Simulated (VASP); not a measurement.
Computed with PBE GGA, VASP's PBE PAW potentials (set 64) (plane waves; VASP).

VASP input:

### KPOINTS
```
Automatic mesh
0
Monkhorst-Pack
6 6 6
0 0 0
```

POSCAR:
```
Fe
1
   -1.4710440000     1.4414660000     1.4702820000
    1.4710440000    -1.4414660000     1.4702820000
    1.4710440000     1.4414660000    -1.4702820000
Fe
1
Direct
  0.0000000000   0.0000000000   0.0000000000
```

### INCAR
```
SYSTEM = Fe
PREC = Accurate; ENCUT = 400; LREAL = .FALSE.
LASPH = .TRUE.
EDIFF = 1E-6; NELM = 100; ALGO = Normal
LMAXMIX = 4
ISMEAR = 1; SIGMA = 0.1
GGA = PE
ISPIN = 2; MAGMOM = 2.5
ISIF = 2
LWAVE = .FALSE.; LCHARG = .FALSE.; LORBIT = 10
```

POTCAR, in this order: Fe (PBE.64 set). Program: vasp_std.

Output

File OUTCAR:
```
 ion  position               nearest neighbor table
   1  0.000  0.000  0.000-
  LATTYP: Found a body centered orthorhombic cell.
 ALAT       =     2.8829320000
 B/A-ratio  =     1.0199907594
 C/A-ratio  =     1.0205193879
 Subroutine PRICEL returns:
 Original cell was already a primitive cell.
 Subroutine GETGRP returns: Found  8 space group operations
The static configuration has the point symmetry D_2h.
The dynamic configuration has the point symmetry D_2h.
The overall configuration has the point symmetry D_2h.
 Subroutine INISYM returns: Found  8 space group operations
 Subroutine IBZKPT returns following result:
 Found     45 irreducible k-points:

 Following reciprocal coordinates:
            Coordinates               Weight
  0.083333  0.083333  0.083333      8.000000
  0.250000  0.083333  0.083333      8.000000
  0.416667  0.083333  0.083333      4.000000
 -0.083333  0.083333  0.083333      2.000000
  0.083333  0.250000  0.083333      8.000000
  0.250000  0.250000  0.083333      8.000000
  0.416667  0.250000  0.083333      8.000000
 -0.416667  0.250000  0.083333      8.000000
 -0.250000  0.250000  0.083333      4.000000
 -0.083333  0.250000  0.083333      4.000000
  0.083333  0.416667  0.083333      4.000000
  0.250000  0.416667  0.083333      8.000000
  0.416667  0.416667  0.083333      4.000000
 -0.416667  0.416667  0.083333      4.000000
 -0.250000  0.416667  0.083333      8.000000
 -0.083333  0.416667  0.083333      4.000000
  0.416667 -0.416667  0.083333      4.000000
 -0.416667 -0.416667  0.083333      8.000000
 -0.250000 -0.416667  0.083333      8.000000
 -0.083333 -0.416667  0.083333      4.000000
  0.250000 -0.250000  0.083333      4.000000
  0.416667 -0.250000  0.083333      8.000000
...
```

### OSZICAR
```
       N       E                     dE             d eps       ncg     rms          rms(c)
DAV:   1     0.120966173857E+02    0.12097E+02   -0.34524E+03  1740   0.857E+02
DAV:   2    -0.892007353548E+01   -0.21017E+02   -0.19695E+02  1633   0.116E+02
DAV:   3    -0.917428576795E+01   -0.25421E+00   -0.25367E+00  1891   0.175E+01
DAV:   4    -0.917552834235E+01   -0.12426E-02   -0.12425E-02  1817   0.113E+00
DAV:   5    -0.917554051786E+01   -0.12176E-04   -0.12175E-04  1767   0.986E-02    0.104E+01
DAV:   6    -0.828063672187E+01    0.89490E+00   -0.16028E+01  1730   0.613E+01    0.630E+00
DAV:   7    -0.814748337870E+01    0.13315E+00   -0.14194E+00  1721   0.175E+01    0.314E+00
DAV:   8    -0.814693404913E+01    0.54933E-03   -0.12402E-02  1907   0.936E-01    0.166E+00
DAV:   9    -0.816492095022E+01   -0.17987E-01   -0.41241E-02  2116   0.212E+00    0.917E-01
DAV:  10    -0.816498757209E+01   -0.66622E-04   -0.54291E-03  1926   0.830E-01    0.491E-01
DAV:  11    -0.816419275113E+01    0.79482E-03   -0.45033E-03  1921   0.755E-01    0.669E-01
DAV:  12    -0.816519016631E+01   -0.99742E-03   -0.83319E-04  1763   0.414E-01    0.223E-01
DAV:  13    -0.816540430286E+01   -0.21414E-03   -0.13511E-04  1894   0.122E-01    0.142E-01
DAV:  14    -0.816547797728E+01   -0.73674E-04   -0.46106E-05  1972   0.710E-02    0.654E-02
DAV:  15    -0.816550509238E+01   -0.27115E-04   -0.55342E-05  1817   0.808E-02    0.921E-03
DAV:  16    -0.816550552983E+01   -0.43745E-06   -0.48335E-07   856   0.877E-03
   1 F= -.81655055E+01 E0= -.81659770E+01  d E =0.141442E-02  mag=     2.3908
```

OUTCAR:
```
------------------------ aborting loop because EDIFF is reached ----------------------------------------
  FORCE on cell =-STRESS in cart. coord.  units (eV):
  Direction    XX          YY          ZZ          XY          YZ          ZX
  --------------------------------------------------------------------------------------
  Total       -1.0232155     -0.8917674     -1.0184562      0.0000000      0.0000000      0.0000000
  in kB     -131.4579886   -114.5701425   -130.8465350      0.0000000      0.0000000      0.0000000
  external PRESSURE =    -125.6248887 kB  Pullay stress =       0.0000000 kB
  volume of cell :       12.47
      direct lattice vectors                 reciprocal lattice vectors
    -1.471044000  1.441466000  1.470282000     0.000000000  0.346869090  0.340070816
     1.471044000 -1.441466000  1.470282000     0.339894660  0.000000000  0.340070816
     1.471044000  1.441466000 -1.470282000     0.339894660  0.346869090  0.000000000
 POSITION                                       TOTAL-FORCE (eV/Angst)
 -----------------------------------------------------------------------------------
      0.00000      0.00000      0.00000         0.000000     -0.000000      0.000000
 -----------------------------------------------------------------------------------
    total drift:                                0.000000     -0.000000      0.000000
  FREE ENERGIE OF THE ION-ELECTRON SYSTEM (eV)
  ---------------------------------------------------
  free  energy   TOTEN  =        -8.1655055298 eV

  energy  without entropy=       -8.1669199511  energy(sigma->0) =       -8.16597700

 total charge

# of ion       s       p       d       tot
------------------------------------------
    1        0.446   0.464   6.180   7.091

 magnetization (x)

# of ion       s       p       d       tot
------------------------------------------
    1       -0.019  -0.081   2.525   2.425
```
(Selected blocks of OUTCAR.)

The system is ferromagnetic bcc Fe with its cell strained to body-centred orthorhombic and stretched, hence the negative pressure. The cell was not relaxed at this level, and the one atom sits on its ideal site. The k-mesh is coarse (spacing up to 0.51 per Å, 2π included), so the numbers may not be converged in it. The run is one of a series of settings (KPOINTS 6×6×6 Monkhorst-Pack mesh against the base run), some of them coarse on purpose.
